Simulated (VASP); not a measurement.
Level of theory: PBE GGA with D4 dispersion, VASP's PBE PAW potentials (set 64) (plane waves; VASP).

Input for VASP

POSCAR:
```
NbC
1
    0.0000000000     2.2350000000     2.2350000000
    2.2350000000     0.0000000000     2.2350000000
    2.2350000000     2.2350000000     0.0000000000
Nb C
1 1
Direct
  0.0000000000   0.0000000000   0.0000000000
  0.5000000000   0.5000000000   0.5000000000
```

KPOINTS:
```
Automatic mesh
0
Gamma
13 13 13
0 0 0
```

INCAR:
```
LASPH = .True.   ! aspherical one-centre terms
ISIF = 3   ! ions, shape and volume
PREC = Accurate
ALGO = Normal   ! blocked Davidson
SIGMA = 0.1
GGA = PE
EDIFF = 1E-6
SYSTEM = NbC
LREAL = .False.
LMAXMIX = 4   ! l cut-off of mixed one-centre charges
IVDW = 13
ENCUT = 520
EDIFFG = -0.01   ! ionic stop
ISMEAR = 1
LWAVE = .False.
NELM = 100   ! most electronic steps
NSW = 60
IBRION = 2   ! conjugate gradients
LCHARG = .False.
```

POTCAR, in this order: Nb_sv C (PBE.64 set). Program: vasp_std.

The run wrote:

**OSZICAR**
```
       N       E                     dE             d eps       ncg     rms          rms(c)
DAV:   1     0.153125608925E+03    0.15313E+03   -0.92813E+03  2024   0.142E+03
DAV:   2    -0.142448935664E+02   -0.16737E+03   -0.16061E+03  2272   0.501E+02
DAV:   3    -0.237368279626E+02   -0.94919E+01   -0.89437E+01  2976   0.945E+01
DAV:   4    -0.242946319246E+02   -0.55780E+00   -0.55215E+00  3036   0.231E+01
DAV:   5    -0.243154785066E+02   -0.20847E-01   -0.20848E-01  3180   0.368E+00    0.131E+01
DAV:   6    -0.206762584999E+02    0.36392E+01   -0.19280E+01  3132   0.386E+01    0.393E+00
DAV:   7    -0.205496231745E+02    0.12664E+00   -0.76193E-01  2860   0.933E+00    0.233E+00
DAV:   8    -0.205466874772E+02    0.29357E-02   -0.11040E-01  3024   0.396E+00    0.670E-01
DAV:   9    -0.205446882457E+02    0.19992E-02   -0.15342E-02  2820   0.126E+00    0.315E-01
DAV:  10    -0.205450990057E+02   -0.41076E-03   -0.11727E-03  3172   0.445E-01    0.762E-02
DAV:  11    -0.205450609895E+02    0.38016E-04   -0.24811E-04  2668   0.121E-01    0.211E-02
DAV:  12    -0.205450617339E+02   -0.74441E-06   -0.17390E-05  3192   0.535E-02    0.577E-03
DAV:  13    -0.205450613734E+02    0.36054E-06   -0.43489E-07  1700   0.871E-03
   1 F= -.21216098E+02 E0= -.21216249E+02  d E =-.212161E+02
       N       E                     dE             d eps       ncg     rms          rms(c)
DAV:   1    -0.206063876346E+02   -0.61326E-01   -0.30120E+00  2104   0.278E+01    0.249E+00
DAV:   2    -0.205315569758E+02    0.74831E-01   -0.25394E-01  2472   0.772E+00    0.873E-01
DAV:   3    -0.205170031758E+02    0.14554E-01   -0.56208E-02  3416   0.245E+00    0.286E-01
DAV:   4    -0.205182603023E+02   -0.12571E-02   -0.52407E-03  3444   0.605E-01    0.222E-01
DAV:   5    -0.205198677633E+02   -0.16075E-02   -0.38675E-03  3592   0.500E-01    0.785E-02
DAV:   6    -0.205198800015E+02   -0.12238E-04   -0.88451E-05  2312   0.940E-02    0.896E-02
DAV:   7    -0.205198739788E+02    0.60227E-05   -0.24253E-04  2424   0.132E-01    0.281E-02
DAV:   8    -0.205198731731E+02    0.80573E-06   -0.14115E-05  2940   0.539E-02    0.130E-02
DAV:   9    -0.205198715514E+02    0.16217E-05   -0.14519E-06  1568   0.138E-02    0.729E-03
DAV:  10    -0.205198710252E+02    0.52618E-06   -0.11660E-06  1452   0.108E-02
   2 F= -.21210279E+02 E0= -.21210451E+02  d E =0.581905E-02
       N       E                     dE             d eps       ncg     rms          rms(c)
DAV:   1    -0.205801684586E+02   -0.60297E-01   -0.14094E+00  2132   0.191E+01    0.164E+00
DAV:   2    -0.205466211319E+02    0.33547E-01   -0.12898E-01  2512   0.542E+00    0.607E-01
DAV:   3    -0.205394842922E+02    0.71368E-02   -0.23258E-02  3512   0.160E+00    0.171E-01
DAV:   4    -0.205398966983E+02   -0.41241E-03   -0.32393E-03  3488   0.486E-01    0.149E-01
DAV:   5    -0.205404783744E+02   -0.58168E-03   -0.81214E-04  3776   0.212E-01    0.582E-02
DAV:   6    -0.205405767329E+02   -0.98358E-04   -0.40514E-04  3408   0.170E-01    0.290E-02
DAV:   7    -0.205405755848E+02    0.11481E-05   -0.78726E-05  2788   0.894E-02    0.780E-03
DAV:   8    -0.205405746141E+02    0.97074E-06   -0.34991E-06  2180   0.216E-02
   3 F= -.21217577E+02 E0= -.21217735E+02  d E =-.147919E-02
```

OUTCAR:
```
------------------------ aborting loop because EDIFF is reached ----------------------------------------
  Edisp (eV):   -0.67700
  FORCE on cell =-STRESS in cart. coord.  units (eV):
  Direction    XX          YY          ZZ          XY          YZ          ZX
  --------------------------------------------------------------------------------------
  Total      -0.00247    -0.00247    -0.00247     0.00000     0.00000     0.00000
  in kB      -0.17837    -0.17837    -0.17837     0.00000     0.00000     0.00000
  external pressure =       -0.18 kB  Pullay stress =        0.00 kB
  volume of cell :       22.14
      direct lattice vectors                 reciprocal lattice vectors
    -0.000000000  2.228811743  2.228811743    -0.224334784  0.224334784  0.224334784
     2.228811743 -0.000000000  2.228811743     0.224334784 -0.224334784  0.224334784
     2.228811743  2.228811743  0.000000000     0.224334784  0.224334784 -0.224334784
  FREE ENERGIE OF THE ION-ELECTRON SYSTEM (eV)
  ---------------------------------------------------
  free  energy   TOTEN  =       -21.2175771454 eV

  energy  without entropy=      -21.2180500084  energy(sigma->0) =      -21.21773477

 reached required accuracy - stopping structural energy minimisation
```
(Selected blocks of OUTCAR.)

**CONTCAR**
```
NbC
   1.00000000000000
    -0.0000000000000000    2.2288117434895347    2.2288117434895347
     2.2288117434895347   -0.0000000000000000    2.2288117434895347
     2.2288117434895347    2.2288117434895347    0.0000000000000000
  Nb              C
     1     1
Direct
     0.0000000000000000    0.0000000000000000    0.0000000000000000
     0.5000000000000000    0.5000000000000000    0.5000000000000000
```

**OUTCAR**
```
 val. band max:       12.6259063558   @ k =  -0.2308   0.0769   0.0000

 cond. band min:      12.7209998543   @ k =  -0.3846   0.4615   0.1538


 Fermi energy:        12.6466468940

 k-point     1 :       0.0000    0.0000    0.0000
  band No.  band energies     occupation
      1     -43.0570      2.00000
      2     -18.7563      2.00000
      3     -18.7563      2.00000
      4     -18.7563      2.00000
      5      -0.7974      2.00000
      6      11.3726      2.00000
      7      11.3726      2.00000
      8      11.3726      2.00000
      9      12.4676      2.02963
     10      12.4676      2.02963
     11      12.4676      2.02963
     12      13.0545     -0.00000

 k-point     2 :       0.0769    0.0000    0.0000
  band No.  band energies     occupation
      1     -43.0508      2.00000
      2     -18.8091      2.00000
      3     -18.7612      2.00000
      4     -18.7612      2.00000
      5      -0.6454      2.00000
      6      10.7188      2.00000
      7      11.0537      2.00000
      8      11.0537      2.00000
      9      11.8472      2.00000
     10      11.8472      2.00000
     11      12.8307     -0.02587
     12      14.2941     -0.00000

 k-point     3 :       0.1538    0.0000    0.0000
  band No.  band energies     occupation
      1     -43.0333      2.00000
      2     -18.9532      2.00000
      3     -18.7746      2.00000
      4     -18.7746      2.00000
      5      -0.2107      2.00000
      6       9.5567      2.00000
      7      10.0060      2.00000
      8      10.0060      2.00000
      9      12.1319      2.00000
     10      12.1319      2.00000
     11      13.2823     -0.00000
     12      15.9315      0.00000

 k-point     4 :       0.2308    0.0000    0.0000
  band No.  band energies     occupation
      1     -43.0087      2.00000
      2     -19.1510      2.00000
      3     -18.7936      2.00000
      4     -18.7936      2.00000
      5       0.4497      2.00000
      6       8.3066      2.00000
...
```

The compound is NbC in the rock salt structure. This run relaxes it. Symmetry was kept, so distortions that lower it aren't found. The electron count is odd and the run is not spin-polarised, which forces a metal.
